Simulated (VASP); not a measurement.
These are r2SCAN meta-GGA, VASP's PBE PAW potentials (set 64) (plane waves; VASP 6.6.1) values and carry that method's errors.

VASP ran on this input.

### POSCAR
```
VSi
1
    0.0000000000     3.0484090000     3.0484090000
    3.0484090000     0.0000000000     3.0484090000
    3.0484090000     3.0484090000     0.0000000000
V Si
1 1
Direct
  0.0000000000   0.0000000000   0.0000000000
  0.2500000000   0.2500000000   0.2500000000
```

### INCAR
```
SYSTEM  =  VSi
PREC  =  Accurate; ENCUT  =  400; LREAL  =  .FALSE.
LASPH  =  .TRUE.
EDIFF  =  1E-6; NELM  =  100; ALGO  =  Normal
LMAXMIX  =  4; LMIXTAU  =  .TRUE.
ISMEAR  =  1; SIGMA  =  0.1
METAGGA  =  R2SCAN
MAGMOM  =  2.0 0.0
ISPIN  =  2
IBRION  =  2; NSW  =  60; ISIF  =  3
EDIFFG  =  -0.01
LWAVE  =  .FALSE.; LCHARG  =  .FALSE.; LORBIT  =  10
```

File KPOINTS:
```
Automatic mesh
0
Gamma
9 9 9
0 0 0
```

POTCAR, in this order: V_sv Si (PBE.64 set). Program: vasp_std.

Energy and stress use the plane-wave basis of the starting cell.

Task: Estimate the energy per atom (σ→0), cell moment, volume per atom, band gap (on the k-mesh).

Result: 
```
Quantity                                                    Result
------------------------  ----------------------------------------
energy per atom (σ→0)                              -10.447 eV/atom
cell moment                                               -0.16 μB
band gap (on the k-mesh)  none (metal, semimetal or under 0.01 eV)
volume per atom                                      20.93 Å³/atom
```

File OSZICAR:
```
...
DAV:  17    -0.208938190109E+02    0.75162E-04   -0.26363E-04  1965   0.132E-01    0.281E-02
DAV:  18    -0.208936871613E+02    0.13185E-03   -0.27796E-04  1970   0.126E-01    0.590E-02
DAV:  19    -0.208936934762E+02   -0.63149E-05   -0.93444E-06  1850   0.356E-02    0.599E-02
DAV:  20    -0.208936999702E+02   -0.64940E-05   -0.29186E-07   975   0.628E-03    0.586E-02
DAV:  21    -0.208936966413E+02    0.33289E-05   -0.83740E-08   910   0.318E-03    0.593E-02
DAV:  22    -0.208936944350E+02    0.22063E-05   -0.56479E-08   910   0.191E-03    0.598E-02
DAV:  23    -0.208936940962E+02    0.33879E-06   -0.17959E-08   910   0.134E-03
   3 F= -.20893694E+02 E0= -.20893913E+02  d E =-.629105E+00  mag=    -0.1577
```

The structure was generated: VSi was put into the zinc blende type (F-43m), which need not be its known phase. This run relaxes it from one ferromagnetic start; other magnetic states weren't tried. The moment's sign is arbitrary without spin–orbit coupling. Its small size may belong to a higher state: the run started from 2 μB on V and lost most of it, though a flat, partly filled band lies at the Fermi level, which favours a larger moment. Starts with other moments would have to be compared before calling this the ground state. Symmetry was kept, so distortions that lower it aren't found.
